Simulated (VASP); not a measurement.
Output of a VASP run:

OSZICAR:
```
...
DAV:   4    -0.443630206547E+02    0.43121E-03   -0.13378E-03   868   0.313E-01    0.543E-02
DAV:   5    -0.443630359152E+02   -0.15260E-04   -0.38943E-04   906   0.128E-01    0.199E-02
DAV:   6    -0.443630495370E+02   -0.13622E-04   -0.34933E-05   682   0.409E-02    0.116E-02
DAV:   7    -0.443630513216E+02   -0.17846E-05   -0.67018E-06   516   0.262E-02
   8 F= -.44363051E+02 E0= -.44363051E+02  d E =-.896567E-02
       N       E                     dE             d eps       ncg     rms          rms(c)
DAV:   1    -0.441383726009E+02    0.22468E+00   -0.84076E+01   702   0.470E+01    0.112E+00
DAV:   2    -0.443698783739E+02   -0.23151E+00   -0.24135E+00   848   0.950E+00    0.583E-01
DAV:   3    -0.443685619144E+02    0.13165E-02   -0.41807E-02   914   0.124E+00    0.360E-01
DAV:   4    -0.443666228266E+02    0.19391E-02   -0.63166E-03   850   0.588E-01    0.145E-01
DAV:   5    -0.443666093322E+02    0.13494E-04   -0.13814E-03   976   0.276E-01    0.775E-02
DAV:   6    -0.443665913852E+02    0.17947E-04   -0.51348E-04   816   0.152E-01    0.215E-02
DAV:   7    -0.443666109718E+02   -0.19587E-04   -0.90030E-05   836   0.590E-02    0.178E-02
DAV:   8    -0.443666080438E+02    0.29279E-05   -0.53258E-06   496   0.190E-02
   9 F= -.44366608E+02 E0= -.44366608E+02  d E =-.125224E-01
       N       E                     dE             d eps       ncg     rms          rms(c)
DAV:   1    -0.443391497923E+02    0.27461E-01   -0.13727E+01   700   0.185E+01    0.437E-01
DAV:   2    -0.443669726339E+02   -0.27823E-01   -0.30390E-01   826   0.325E+00    0.192E-01
DAV:   3    -0.443665812767E+02    0.39136E-03   -0.73965E-03  1028   0.586E-01    0.143E-01
DAV:   4    -0.443654321967E+02    0.11491E-02   -0.12032E-03   934   0.436E-01    0.580E-02
DAV:   5    -0.443651270090E+02    0.30519E-03   -0.69496E-04   980   0.348E-01    0.234E-02
DAV:   6    -0.443650423318E+02    0.84677E-04   -0.30320E-04   972   0.246E-01    0.206E-02
DAV:   7    -0.443650260094E+02    0.16322E-04   -0.16621E-04   956   0.133E-01    0.176E-02
DAV:   8    -0.443650384832E+02   -0.12474E-04   -0.63976E-05   752   0.693E-02    0.574E-03
DAV:   9    -0.443650590500E+02   -0.20567E-04   -0.20906E-05   596   0.318E-02    0.668E-03
DAV:  10    -0.443650841216E+02   -0.25072E-04   -0.30005E-06   474   0.180E-02    0.466E-03
DAV:  11    -0.443651030508E+02   -0.18929E-04   -0.39619E-06   498   0.183E-02    0.126E-03
DAV:  12    -0.443651148279E+02   -0.11777E-04   -0.11741E-06   498   0.135E-02    0.785E-04
DAV:  13    -0.443651286603E+02   -0.13832E-04   -0.17581E-06   486   0.609E-03    0.664E-04
DAV:  14    -0.443651306596E+02   -0.19993E-05   -0.53942E-07   508   0.834E-03
  10 F= -.44365131E+02 E0= -.44365131E+02  d E =0.147738E-02
       N       E                     dE             d eps       ncg     rms          rms(c)
DAV:   1    -0.443573449430E+02    0.77837E-02   -0.54796E+00   700   0.118E+01    0.271E-01
DAV:   2    -0.443680302932E+02   -0.10685E-01   -0.11629E-01   826   0.201E+00    0.108E-01
DAV:   3    -0.443678782440E+02    0.15205E-03   -0.29497E-03  1010   0.447E-01    0.814E-02
DAV:   4    -0.443673665231E+02    0.51172E-03   -0.52466E-04  1008   0.407E-01    0.294E-02
DAV:   5    -0.443672634767E+02    0.10305E-03   -0.46686E-04   994   0.265E-01    0.151E-02
DAV:   6    -0.443672934993E+02   -0.30023E-04   -0.16622E-04   860   0.854E-02    0.102E-02
DAV:   7    -0.443672953372E+02   -0.18379E-05   -0.35985E-05   632   0.715E-02
  11 F= -.44367295E+02 E0= -.44367295E+02  d E =-.687293E-03
```

### OUTCAR
```
------------------------ aborting loop because EDIFF is reached ----------------------------------------
  FORCE on cell =-STRESS in cart. coord.  units (eV):
  Direction    XX          YY          ZZ          XY          YZ          ZX
  --------------------------------------------------------------------------------------
  Total       -3.0345558     -3.0345557     -1.8248252      0.0000000      0.0000000      0.0000000
  in kB      -12.8694971    -12.8694969     -7.7390510      0.0000000      0.0000000      0.0000000
  external PRESSURE =     -11.1593483 kB  Pullay stress =       0.0000000 kB
  volume of cell :      377.78
      direct lattice vectors                 reciprocal lattice vectors
     4.168898229  0.000000000  0.000000000     0.239871531  0.138489894  0.000000000
    -2.084449114  3.610371747  0.000000000     0.000000000  0.276979788  0.000000000
     0.000000000  0.000000000 25.099837993     0.000000000  0.000000000  0.039840895
 POSITION                                       TOTAL-FORCE (eV/Angst)
 -----------------------------------------------------------------------------------
      2.08445      1.20346      8.49390        -0.000000     -0.000000      0.008210
     -0.00000      2.40692     11.65334        -0.000000      0.000000     -0.021190
      0.00000      0.00000     10.07423         0.000000     -0.000000     -0.019955
      0.00000      0.00000     15.02561         0.000000      0.000000      0.019955
      2.08445      1.20346     13.44649         0.000000      0.000000      0.021190
     -0.00000      2.40692     16.60594         0.000000      0.000000     -0.008210
     -0.00000      2.40692      9.18517        -0.000000      0.000000     -0.027432
      0.00000      0.00000     12.54992         0.000000      0.000000      0.000000
      2.08445      1.20346     15.91467         0.000000      0.000000      0.027432
 -----------------------------------------------------------------------------------
    total drift:                                0.000000      0.000000      0.000000
  FREE ENERGIE OF THE ION-ELECTRON SYSTEM (eV)
  ---------------------------------------------------
  free  energy   TOTEN  =       -44.3672953372 eV

  energy  without entropy=      -44.3672953372  energy(sigma->0) =      -44.36729534

 reached required accuracy - stopping structural energy minimisation
```
(Selected blocks of OUTCAR.)

POSCAR:
```
PbF2(111) slab
1
    4.1688982290     0.0000000000     0.0000000000
   -2.0844491145     3.6103717470    -0.0000000000
   -0.0000000000    -0.0000000000    25.0998379926
F Pb
6 3
Direct
  0.6666670000   0.3333330000   0.3304820000
  0.3333330000   0.6666670000   0.4660960000
  0.0000000000   0.0000000000   0.3982890000
  0.0000000000   0.0000000000   0.6017110000
  0.6666670000   0.3333330000   0.5339040000
  0.3333330000   0.6666670000   0.6695180000
  0.3333330000   0.6666670000   0.3643860000
  0.0000000000   0.0000000000   0.5000000000
  0.6666670000   0.3333330000   0.6356140000
```

**Question.** Write an INCAR and KPOINTS that could have produced this output.

**Answer.** This is not unique; one that fits is the input of the run itself, PBEsol GGA, plane waves, VASP's PBE PAW potentials (set 64).

**KPOINTS**
```
K-points
0
gamma
  6 6 1
0 0 0
```

**INCAR**
```
! general
SYSTEM   =  PbF2(111) slab
PREC     =  Normal
ENCUT    =  450
LREAL    =  .False.
LASPH    =  .True.

! electronic loop
EDIFF    =  1E-5
NELM     =  100
NELMIN   =  4
ALGO     =  Normal
LMAXMIX  =  4

! smearing
ISMEAR   =  0
SIGMA    =  0.05

! functional
GGA      =  PS

! ions
IBRION   =  2
NSW      =  50
ISIF     =  2
EDIFFG   =  -0.03

! output
LWAVE    =  .True.
LCHARG   =  .False.

! other
LDIPOL   =  .True.
IDIPOL   =  3
DIPOL    =  0.5 0.5 0.5
```

POTCAR, in this order: F Pb_d (PBE.64 set). Program: vasp_std.

At this cut-off the stress carries a Pulay error, which pulls relaxed volumes low.

The cell is a thin slab with vacuum, built from PbF2 (fluorite, the β form): (111) face.
